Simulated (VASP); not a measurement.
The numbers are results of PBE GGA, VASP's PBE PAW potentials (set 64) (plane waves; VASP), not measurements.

A VASP calculation is set up with these files.

**INCAR**
```
! general
SYSTEM  = Dy
PREC    = Accurate
ENCUT   = 480   ! plane-wave cut-off (eV)
LREAL   = .False.
LASPH   = .True.   ! aspherical one-centre terms

! electronic loop
EDIFF   = 1E-7   ! SCF stop (eV)
NELM    = 100
ALGO    = Normal   ! blocked Davidson
LMAXMIX = 6   ! l cut-off of mixed one-centre charges

! smearing
ISMEAR  = 1   ! Methfessel-Paxton
SIGMA   = 0.1

! functional
GGA     = PE   ! PBE

! ions
ISIF    = 2

! output
LWAVE   = .False.
LCHARG  = .False.
```

### POSCAR
```
Dy
3.5215410
  0.5153818044  -0.8569607155   0.0000000000
  0.5153818044   0.8569607155   0.0000000000
  0.0000000000   0.0000000000   1.5875999022
Dy
2
Cartesian
  0.5153818044   0.2856541431   0.3968999756
  0.5153818044  -0.2856541431   1.1906999267
```

KPOINTS:
```
Regular mesh
0
Gamma
  10 10 6
```

POTCAR, in this order: Dy_3 (PBE.64 set). Program: vasp_std.

What VASP printed:

### OSZICAR
```
       N       E                     dE             d eps       ncg     rms          rms(c)
DAV:   1     0.484241221405E+02    0.48424E+02   -0.84875E+03  3224   0.118E+03
DAV:   2    -0.569623305877E+01   -0.54120E+02   -0.52936E+02  3254   0.303E+02
DAV:   3    -0.891867258210E+01   -0.32224E+01   -0.29798E+01  4500   0.397E+01
DAV:   4    -0.903080726077E+01   -0.11213E+00   -0.11083E+00  4170   0.819E+00
DAV:   5    -0.903458049913E+01   -0.37732E-02   -0.37778E-02  4666   0.109E+00    0.246E+01
DAV:   6    -0.903786272495E+01   -0.32822E-02   -0.22355E-02  4927   0.140E+00    0.147E+01
DAV:   7    -0.904722530812E+01   -0.93626E-02   -0.41161E-02  4830   0.194E+00    0.245E-01
DAV:   8    -0.904692449362E+01    0.30081E-03   -0.23290E-03  4074   0.402E-01    0.658E-02
DAV:   9    -0.904693557034E+01   -0.11077E-04   -0.21588E-04  4037   0.134E-01    0.315E-02
DAV:  10    -0.904692893321E+01    0.66371E-05   -0.29638E-05  4129   0.447E-02    0.325E-02
DAV:  11    -0.904692989888E+01   -0.96568E-06   -0.25367E-06  3744   0.141E-02    0.119E-03
DAV:  12    -0.904693013474E+01   -0.23585E-06   -0.26240E-07  3250   0.499E-03    0.311E-03
DAV:  13    -0.904693002855E+01    0.10619E-06   -0.48378E-08  2052   0.244E-03    0.342E-04
DAV:  14    -0.904693002541E+01    0.31418E-08   -0.70939E-09  1987   0.941E-04
   1 F= -.90469300E+01 E0= -.90472485E+01  d E =0.955457E-03
```

**OUTCAR**
```
------------------------ aborting loop because EDIFF is reached ----------------------------------------
  FORCE on cell =-STRESS in cart. coord.  units (eV):
  Direction    XX          YY          ZZ          XY          YZ          ZX
  --------------------------------------------------------------------------------------
  Total        0.2911524      1.3461935      0.4821249      0.0000000      0.0000000      0.0000000
  in kB        7.6167838     35.2175199     12.6127806      0.0000000      0.0000000      0.0000000
  external PRESSURE =      18.4823614 kB  Pullay stress =       0.0000000 kB
  volume of cell :       61.24
      direct lattice vectors                 reciprocal lattice vectors
     1.814938155 -3.017822295  0.000000000     0.275491481 -0.165682387  0.000000000
     1.814938155  3.017822295  0.000000000     0.275491481  0.165682387  0.000000000
     0.000000000  0.000000000  5.590798147     0.000000000  0.000000000  0.178865338
 POSITION                                       TOTAL-FORCE (eV/Angst)
 -----------------------------------------------------------------------------------
      1.81494      1.00594      1.39770         0.000000      0.057130      0.000000
      1.81494     -1.00594      4.19310         0.000000     -0.057130      0.000000
 -----------------------------------------------------------------------------------
    total drift:                                0.000000      0.000000      0.000000
  FREE ENERGIE OF THE ION-ELECTRON SYSTEM (eV)
  ---------------------------------------------------
  free  energy   TOTEN  =        -9.0469300254 eV

  energy  without entropy=       -9.0478854826  energy(sigma->0) =       -9.04724851
```
(Selected blocks of OUTCAR.)

The 4f electrons are frozen in the core of the lanthanide potential, so 4f levels, which can set the real gap, and their magnetism are missing.

The compound is Dy in the hcp structure. This cell was strained or had an atom moved on purpose.
